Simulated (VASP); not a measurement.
Output of a VASP run:

File OSZICAR:
```
...
DAV:   4    -0.135750210107E+02    0.39155E-04   -0.21608E-04  1262   0.108E-01    0.500E-02
DAV:   5    -0.135750203819E+02    0.62874E-06   -0.26437E-05  1332   0.515E-02    0.139E-02
DAV:   6    -0.135750206172E+02   -0.23522E-06   -0.35143E-06  1303   0.175E-02    0.804E-03
DAV:   7    -0.135750203379E+02    0.27924E-06   -0.12062E-06  1148   0.114E-02    0.468E-03
DAV:   8    -0.135750203069E+02    0.31004E-07   -0.23874E-07   885   0.371E-03
   2 F= -.13575020E+02 E0= -.13575020E+02  d E =-.697171E-02
       N       E                     dE             d eps       ncg     rms          rms(c)
DAV:   1    -0.135750969755E+02   -0.76638E-04   -0.52294E-01   952   0.345E+00    0.277E-01
DAV:   2    -0.135773667506E+02   -0.22698E-02   -0.27344E-02  1268   0.113E+00    0.118E-01
DAV:   3    -0.135772284126E+02    0.13834E-03   -0.47663E-04  1182   0.185E-01    0.966E-02
DAV:   4    -0.135771910084E+02    0.37404E-04   -0.21148E-04  1252   0.107E-01    0.476E-02
DAV:   5    -0.135771906537E+02    0.35469E-06   -0.25292E-05  1310   0.501E-02    0.142E-02
DAV:   6    -0.135771908665E+02   -0.21282E-06   -0.34404E-06  1311   0.169E-02    0.795E-03
DAV:   7    -0.135771905996E+02    0.26695E-06   -0.11387E-06  1127   0.113E-02    0.479E-03
DAV:   8    -0.135771905689E+02    0.30731E-07   -0.24998E-07   896   0.367E-03
   3 F= -.13577191E+02 E0= -.13577191E+02  d E =-.914197E-02
       N       E                     dE             d eps       ncg     rms          rms(c)
DAV:   1    -0.135902385314E+02   -0.13048E-01   -0.55592E-01   954   0.528E+00    0.661E-01
DAV:   2    -0.135836058095E+02    0.66327E-02   -0.37670E-02  1189   0.206E+00    0.336E-01
DAV:   3    -0.135805027776E+02    0.31030E-02   -0.57418E-03  1284   0.766E-01    0.183E-01
DAV:   4    -0.135799896492E+02    0.51313E-03   -0.12601E-03  1349   0.433E-01    0.580E-02
DAV:   5    -0.135799738318E+02    0.15817E-04   -0.21605E-04  1406   0.140E-01    0.305E-02
DAV:   6    -0.135799852090E+02   -0.11377E-04   -0.40660E-05  1168   0.560E-02    0.785E-03
DAV:   7    -0.135799868225E+02   -0.16135E-05   -0.54078E-06  1054   0.202E-02    0.534E-03
DAV:   8    -0.135799872851E+02   -0.46254E-06   -0.57923E-07  1205   0.896E-03    0.291E-03
DAV:   9    -0.135799879107E+02   -0.62564E-06   -0.82848E-07  1023   0.663E-03    0.480E-04
DAV:  10    -0.135799879197E+02   -0.90195E-08   -0.30889E-08   879   0.175E-03
   4 F= -.13579988E+02 E0= -.13579988E+02  d E =-.279735E-02
       N       E                     dE             d eps       ncg     rms          rms(c)
DAV:   1    -0.135923995420E+02   -0.12412E-01   -0.62394E-01   954   0.558E+00    0.701E-01
DAV:   2    -0.135850187782E+02    0.73808E-02   -0.42164E-02  1183   0.216E+00    0.356E-01
DAV:   3    -0.135815361131E+02    0.34827E-02   -0.64501E-03  1275   0.794E-01    0.194E-01
DAV:   4    -0.135809650231E+02    0.57109E-03   -0.13909E-03  1344   0.455E-01    0.624E-02
DAV:   5    -0.135809464292E+02    0.18594E-04   -0.23878E-04  1378   0.148E-01    0.328E-02
DAV:   6    -0.135809585498E+02   -0.12121E-04   -0.45149E-05  1169   0.576E-02    0.874E-03
DAV:   7    -0.135809603355E+02   -0.17857E-05   -0.60726E-06  1059   0.213E-02    0.557E-03
DAV:   8    -0.135809608425E+02   -0.50705E-06   -0.67904E-07  1229   0.961E-03    0.304E-03
DAV:   9    -0.135809614885E+02   -0.64595E-06   -0.85682E-07  1027   0.674E-03    0.515E-04
DAV:  10    -0.135809614975E+02   -0.90622E-08   -0.29396E-08   878   0.173E-03
   5 F= -.13580961E+02 E0= -.13580961E+02  d E =-.377093E-02
```

**OUTCAR**
```
------------------------ aborting loop because EDIFF is reached ----------------------------------------
  FORCE on cell =-STRESS in cart. coord.  units (eV):
  Direction    XX          YY          ZZ          XY          YZ          ZX
  --------------------------------------------------------------------------------------
  Total        0.1354724      0.1354724      0.1388949      0.0000000      0.0000000      0.0000000
  in kB        2.8766114      2.8766119      2.9492851      0.0000000      0.0000000      0.0000000
  external PRESSURE =       2.9008361 kB  Pullay stress =       0.0000000 kB
  volume of cell :       75.45
      direct lattice vectors                 reciprocal lattice vectors
     1.823724997 -3.158784671  0.000000000     0.274164143 -0.158288726 -0.000000000
     1.823724997  3.158784671 -0.000000000     0.274164143  0.158288726 -0.000000000
     0.000000000 -0.000000000  6.548938323    -0.000000000  0.000000000  0.152696506
  FREE ENERGIE OF THE ION-ELECTRON SYSTEM (eV)
  ---------------------------------------------------
  free  energy   TOTEN  =       -13.5809614975 eV

  energy  without entropy=      -13.5809614975  energy(sigma->0) =      -13.58096150

 reached required accuracy - stopping structural energy minimisation
```
(Selected blocks of OUTCAR.)

POSCAR:
```
SnS2
1
    1.8085855080    -3.1325622631     0.0000000000
    1.8085855080     3.1325622631     0.0000000000
    0.0000000000     0.0000000000     6.6590383259
Sn S
1 2
Direct
  1.0000000000   0.0000000000   1.0000000000
  0.3333330000   0.6666670000   0.2182941331
  0.6666670000   0.3333330000   0.7817058669
```

Problem. Write an INCAR and KPOINTS that could have produced this output.

Solution. One answer among several that fit: the input of the run itself, AM05 GGA, plane waves, VASP's PBE PAW potentials (set 64).

### INCAR
```
# general
SYSTEM   =  SnS2
PREC     =  Accurate
ENCUT    =  520
LREAL    =  .FALSE.
LASPH    =  .TRUE.

# electronic loop
EDIFF    =  1E-7
NELM     =  100
ALGO     =  Normal
LMAXMIX  =  4

# smearing
ISMEAR   =  0
SIGMA    =  0.05

# functional
GGA      =  AM

# ions
IBRION   =  2
NSW      =  30
ISIF     =  4
EDIFFG   =  -0.01

# output
LWAVE    =  .FALSE.
LCHARG   =  .FALSE.
```

KPOINTS:
```
K-points
0
G
  7 7 4
```

POTCAR, in this order: Sn_d S (PBE.64 set). Program: vasp_std.

Without a dispersion term in the relaxation, distances and binding between the weakly bound layers, chains or molecules are unreliable, and so is what depends on them.

The compound is SnS2 in the 1T layered structure. This cell is one point of a volume scan, at 0.97 of the reference volume. Symmetry was kept, so distortions that lower it aren't found.
